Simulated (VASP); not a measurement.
A cell of BeO (wurtzite) near equilibrium:

```yaml
crystal:
  lattice:
    - [1.35689, -2.35020, 0.00000]
    - [1.35689, 2.35020, 0.00000]
    - [0.00000, 0.00000, 4.40516]
  atoms:
    - { symbol: Be, position: [0.66667, 0.33333, 0.50004] }
    - { symbol: Be, position: [0.33333, 0.66667, 0.00004] }
    - { symbol: O, position: [0.66667, 0.33333, 0.87796] }
    - { symbol: O, position: [0.33333, 0.66667, 0.37796] }
```

Calculation: PBE GGA, VASP's PBE PAW potentials (set 64) (plane waves; VASP).

| run | ΔE (meV/atom) | σxx | σyy | σzz | largest shear component, with its sign (GPa) | largest force (eV/Å) |
|---|---|---|---|---|---|---|
| as it is | 0.0 | -0.37 | -0.37 | -0.17 | 0.00 | 0.003 |
| after one change | 33.2 | 2.61 | 1.03 | 0.80 | 4.52 | 1.888 |
Stress is in GPa, positive when the cell is compressed.

Name the change that produced these shifts.
A) atom 4 (O) moved by 0.150 Å along x
B) uniaxial strain of -1.5 % along x
C) atom 4 (O) moved by 0.150 Å along z
D) biaxial strain of -2.0 % in the xy plane with the ions relaxed

A, atom 4 (O) moved by 0.150 Å along x

The compound is BeO in the wurtzite structure.
